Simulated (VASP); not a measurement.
The cell holds one NbN (rock salt) (110) slab, with vacuum along c, ions free to move until forces fall under 0.03 eV/Å, no reconstruction beyond this cell, dipole correction on.

Data:

```yaml
crystal:
  lattice:
    - [3.12436, 0.00000, 0.00000]
    - [0.00000, 4.41852, 0.00000]
    - [0.00000, 0.00000, 24.47054]
  atoms:
    - { symbol: Nb, position: [0.00000, 0.00000, 0.34910] }
    - { symbol: Nb, position: [0.50000, 0.50000, 0.39526] }
    - { symbol: Nb, position: [0.00000, 0.00000, 0.47271] }
    - { symbol: Nb, position: [0.50000, 0.50000, 0.52729] }
    - { symbol: Nb, position: [0.00000, 0.00000, 0.60474] }
    - { symbol: Nb, position: [0.50000, 0.50000, 0.65090] }
    - { symbol: N, position: [0.50000, 0.00000, 0.40564] }
    - { symbol: N, position: [0.00000, 0.50000, 0.33724] }
    - { symbol: N, position: [0.50000, 0.00000, 0.53569] }
    - { symbol: N, position: [0.00000, 0.50000, 0.46431] }
    - { symbol: N, position: [0.50000, 0.00000, 0.66276] }
    - { symbol: N, position: [0.00000, 0.50000, 0.59436] }
```

All values below come from PBE GGA, VASP's PBE PAW potentials (set 64) (plane waves; VASP). Settings: 450 eV cut-off, 9×6×1 Γ-centred mesh, first-order Methfessel-Paxton smearing of 0.10 eV, potentials Nb_sv N.

Slab and bulk use different k-meshes, so the surface energy is rough. The slab is also only six layers thick, and its Nb layers have relaxed into closer pairs right through to the middle. No bulk-like core is left, and the surface energy includes the energy of this distortion, so it isn't that of a thick rock-salt crystal's face.

Q: Predict its surface energy, work function, band gap (on the k-mesh).

A: 
```
Property                                                     Value
------------------------  ----------------------------------------
surface energy                                          1.97 J/m^2
work function                                              3.70 eV
band gap (on the k-mesh)  none (metal, semimetal or under 0.01 eV)
```

The cell is a thin slab with vacuum, built from NbN (rock salt, the cubic δ form, which competes with hexagonal ones): (110) face.
